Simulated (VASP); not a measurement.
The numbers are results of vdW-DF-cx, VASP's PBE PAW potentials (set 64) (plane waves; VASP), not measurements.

The input files of a VASP run:

POSCAR:
```
HfS2
1
    1.7994815621    -3.1167932827    -0.0000000000
    1.7994815621     3.1167932827    -0.0000000000
   -0.0000000000    -0.0000000000     5.8267968257
Hf S
1 2
Direct
  0.0000000000   1.0000000000   0.0000000000
  0.3333330000   0.6666670000   0.2493960388
  0.6666670000   0.3333330000   0.7506039612
```

KPOINTS:
```
Regular mesh
0
Gamma
8 8 5
0 0 0
```

INCAR:
```
SYSTEM  =  HfS2
PREC  =  Accurate; ENCUT  =  520; LREAL  =  .FALSE.
LASPH  =  .TRUE.
EDIFF  =  1E-7; NELM  =  100; ALGO  =  Normal
LMAXMIX  =  6
ISMEAR  =  -5
GGA  =  CX; LUSE_VDW  =  .TRUE.; AGGAC  =  0.0
ISIF  =  2
LWAVE  =  .FALSE.; LCHARG  =  .TRUE.; LORBIT  =  11
NEDOS  =  601
LEFG  =  .TRUE.
```

POTCAR, in this order: Hf_pv S (PBE.64 set). Program: vasp_std.

What VASP printed:

OUTCAR:
```
 ion  position               nearest neighbor table
   1  0.000  0.000  0.000-   2 2.54   3 2.54   3 2.54   2 2.54   3 2.54   2 2.54
   2  0.333  0.667  0.249-   1 2.54   1 2.54   1 2.54
   3  0.667  0.333  0.751-   1 2.54   1 2.54   1 2.54
  LATTYP: Found a hexagonal cell.
 ALAT       =     3.5989629422
 C/A-ratio  =     1.6190210678
 Subroutine PRICEL returns:
 Original cell was already a primitive cell.
 Subroutine GETGRP returns: Found 12 space group operations
The static configuration has the point symmetry D_3d.
The dynamic configuration has the point symmetry D_3d.
 Subroutine INISYM returns: Found 12 space group operations
 Subroutine IBZKPT returns following result:
 Found     40 irreducible k-points:

 Following reciprocal coordinates:
            Coordinates               Weight
  0.000000  0.000000  0.000000      1.000000
  0.125000  0.000000  0.000000      6.000000
  0.250000  0.000000  0.000000      6.000000
  0.375000  0.000000  0.000000      6.000000
  0.500000  0.000000  0.000000      3.000000
  0.125000  0.125000  0.000000      6.000000
  0.250000  0.125000  0.000000     12.000000
...
```

**OSZICAR**
```
       N       E                     dE             d eps       ncg     rms          rms(c)
DAV:   1     0.100410888959E+03    0.10041E+03   -0.11253E+04  1208   0.131E+03
DAV:   2    -0.138859140887E+02   -0.11430E+03   -0.11277E+03  1543   0.261E+02
DAV:   3    -0.195930329508E+02   -0.57071E+01   -0.56983E+01  1676   0.523E+01
DAV:   4    -0.196592745680E+02   -0.66242E-01   -0.66216E-01  1578   0.657E+00
DAV:   5    -0.196607594676E+02   -0.14849E-02   -0.14845E-02  1712   0.901E-01    0.510E+01
DAV:   6    -0.180903450746E+02    0.15704E+01   -0.53419E+00  1452   0.116E+01    0.378E+01
DAV:   7    -0.180446738346E+02    0.45671E-01   -0.16305E+00  1641   0.815E+00    0.320E+00
DAV:   8    -0.179947958930E+02    0.49878E-01   -0.23276E-01  1480   0.318E+00    0.184E+00
DAV:   9    -0.179913049224E+02    0.34910E-02   -0.33309E-02  1648   0.114E+00    0.753E-01
DAV:  10    -0.179913763105E+02   -0.71388E-04   -0.28591E-03  1613   0.326E-01    0.319E-01
DAV:  11    -0.179914847216E+02   -0.10841E-03   -0.65819E-04  1592   0.160E-01    0.421E-01
DAV:  12    -0.179914274857E+02    0.57236E-04   -0.21754E-04  1550   0.840E-02    0.703E-02
DAV:  13    -0.179914291632E+02   -0.16775E-05   -0.11420E-05  1731   0.248E-02    0.765E-03
DAV:  14    -0.179914295729E+02   -0.40973E-06   -0.10326E-06  1676   0.685E-03    0.254E-03
DAV:  15    -0.179914296278E+02   -0.54914E-07   -0.94163E-08  1256   0.226E-03
   1 F= -.17991430E+02 E0= -.17991430E+02  d E =0.000000E+00
```

**OUTCAR**
```
------------------------ aborting loop because EDIFF is reached ----------------------------------------
  FORCE on cell =-STRESS in cart. coord.  units (eV):
  Direction    XX          YY          ZZ          XY          YZ          ZX
  --------------------------------------------------------------------------------------
  Total       -0.0526608     -0.0526608      0.0026563      0.0000000      0.0000000      0.0000000
  in kB       -1.2908698     -1.2908696      0.0651140      0.0000000      0.0000000      0.0000000
  external PRESSURE =      -0.8388752 kB  Pullay stress =       0.0000000 kB
  volume of cell :       65.36
      direct lattice vectors                 reciprocal lattice vectors
     1.799481562 -3.116793283  0.000000000     0.277857807 -0.160421290  0.000000000
     1.799481562  3.116793283  0.000000000     0.277857807  0.160421290  0.000000000
     0.000000000  0.000000000  5.826796826     0.000000000  0.000000000  0.171620880
  FREE ENERGIE OF THE ION-ELECTRON SYSTEM (eV)
  ---------------------------------------------------
  free  energy   TOTEN  =       -17.9914296278 eV

  energy  without entropy=      -17.9914296278  energy(sigma->0) =      -17.99142963

 total charge

# of ion       s       p       d       tot
------------------------------------------
    1        0.311   6.539   1.465   8.315
    2        1.342   2.419   0.000   3.761
    3        1.342   2.419   0.000   3.761
--------------------------------------------------
tot          2.995  11.378   1.465  15.838

 Electric field gradients after diagonalization (V/A^2)
 (convention: |V_zz| > |V_xx| > |V_yy|)
----------------------------------------------------------------------
 ion       V_xx      V_yy      V_zz     asymmetry (V_yy - V_xx)/ V_zz
----------------------------------------------------------------------
   1      17.089    17.084   -34.172       0.000
   2       0.380     0.379    -0.758       0.001
   3       0.380     0.379    -0.758       0.001
```
(Selected blocks of OUTCAR.)

The compound is HfS2 in the 1T layered structure. It was relaxed first.
